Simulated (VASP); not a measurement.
```xyz
2
Lattice="0.0000 2.4590 2.4590 2.4590 0.0000 2.4590 2.4590 2.4590 0.0000" Properties=species:S:1:pos:R:3 pbc="T T T"
Eu     0.0000     0.0000     0.0000
O      2.4590     2.4590     2.4590
```

The numbers are results of r2SCAN+rVV10, VASP's PBE PAW potentials (set 64) (plane waves; VASP), not measurements. Settings: 520 eV cut-off, 12×12×12 Γ-centred mesh, Gaussian smearing of 0.010 eV, potentials Eu_2 O.

The 4f electrons are frozen in the core of the lanthanide potential, so 4f levels, which can set the real gap, and their magnetism are missing.

**Question.** Give the direction-averaged independent-particle dielectric function (no local fields, no excitons; a broadening of 0.1 eV leaves a tail below the gap, and fine structure carries the noise of the k-mesh).

**Answer.** 
```csv
ħω (eV),ε₁,ε₂
0.00,3.99,0.00
0.20,3.99,0.00
0.50,4.00,0.01
0.80,4.02,0.01
1.10,4.05,0.01
1.40,4.09,0.02
1.70,4.14,0.02
2.00,4.21,0.03
2.30,4.32,0.04
2.60,4.46,0.06
2.90,4.71,0.15
3.10,4.85,0.38
3.40,5.06,0.74
3.70,4.85,0.98
4.00,4.23,0.89
4.30,4.71,0.97
4.60,4.07,1.51
4.90,4.46,0.86
5.20,4.49,1.24
5.50,4.32,1.33
5.80,4.97,1.41
6.00,4.76,2.02
6.30,4.25,1.62
6.60,4.87,1.71
6.90,3.77,2.16
7.20,4.93,1.97
7.50,4.82,2.61
7.80,3.73,2.16
8.10,4.83,2.75
8.40,4.23,3.01
8.70,4.39,2.97
9.00,3.56,3.54
```
ε₂ peaks at 3.8 eV (height 1.4), 4.5 eV (height 1.6), 6.8 eV (height 2.8), 7.6 eV (height 3.1); ε₁(0) averages 3.99, so the electronic refractive index below the gap tends to √3.99 = 2.00.

The structure comes from a measured EuO entry (Fm-3m) of the Crystallography Open Database, whose conditions weren't checked. It was relaxed first, which changed the volume by -13 %.
